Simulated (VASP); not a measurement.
A convergence study with VASP on Ga (atoms displaced from the space group 64 structure): one setting is varied, all else stays as given below, so the limit is that of these other settings. The cell's lengths are 1 % over those of the tabulated start and one atom is moved, so it is off equilibrium.

```xyz
4
Lattice="2.2826 -3.8683 0.0000 2.2826 3.8683 0.0000 0.0000 0.0000 4.5753" Properties=species:S:1:pos:R:3 pbc="T T T"
Ga     2.2826     2.6699     4.2047
Ga     2.2826     1.1984     1.9171
Ga     2.2826    -1.1984     2.6582
Ga     2.3432    -2.6699     0.3706
```

The numbers are results of PBE GGA, VASP's PBE PAW potentials (set 64) (plane waves; VASP), not measurements. The tightest run used: 850 eV cut-off, 9×9×8 Γ-centred mesh, first-order Methfessel-Paxton smearing of 0.10 eV, potentials Ga_d.

The settings run are ENCUT = 150; ENCUT = 200; ENCUT = 250; ENCUT = 300; ENCUT = 350; ENCUT = 400; ENCUT = 450; ENCUT = 500; ENCUT = 550; ENCUT = 600; ENCUT = 650; ENCUT = 700; ENCUT = 750; ENCUT = 800; ENCUT = 850. From which on does the energy per atom stay within 0.01 eV/atom of the tightest run?

From ENCUT = 300 on: it is off by 0.0009 there and by no more than 0.01 in any finer run, while ENCUT = 250 is off by 0.0176.
```
setting      E (eV/atom)  pressure (GPa)  largest force (eV/Å)  plane waves  difference judged (eV/atom)
-----------  -----------  --------------  --------------------  -----------  ---------------------------
ENCUT = 150       4.5584         -465.76                 1.731          350                       7.4611
ENCUT = 200      -2.4504          -63.93                 0.215          532                       0.4522
ENCUT = 250      -2.8850           -6.87                 0.192          744                       0.0176
ENCUT = 300      -2.9035            0.27                 0.190          967                       0.0009
ENCUT = 350      -2.9023            0.10                 0.190         1218                       0.0003
ENCUT = 400      -2.9016           -0.01                 0.190         1509                       0.0010
ENCUT = 450      -2.9022            0.19                 0.191         1770                       0.0004
ENCUT = 500      -2.9026            0.40                 0.191         2072                       0.0000
ENCUT = 550      -2.9026            0.40                 0.191         2392                       0.0000
ENCUT = 600      -2.9025            0.37                 0.191         2716                       0.0001
ENCUT = 650      -2.9025            0.32                 0.191         3069                       0.0001
ENCUT = 700      -2.9026            0.36                 0.191         3420                       0.0001
ENCUT = 750      -2.9026            0.36                 0.191         3792                       0.0000
ENCUT = 800      -2.9026            0.36                 0.191         4172                       0.0000
ENCUT = 850      -2.9026            0.38                 0.191         4575                       0.0000
```

Left out are rungs that failed or repeat a setting and relaxations that didn't move; long series are thinned to 24 rows.

The compound is Ga in the alpha structure. The cell was not relaxed at this level, it is distorted from the ideal structure.
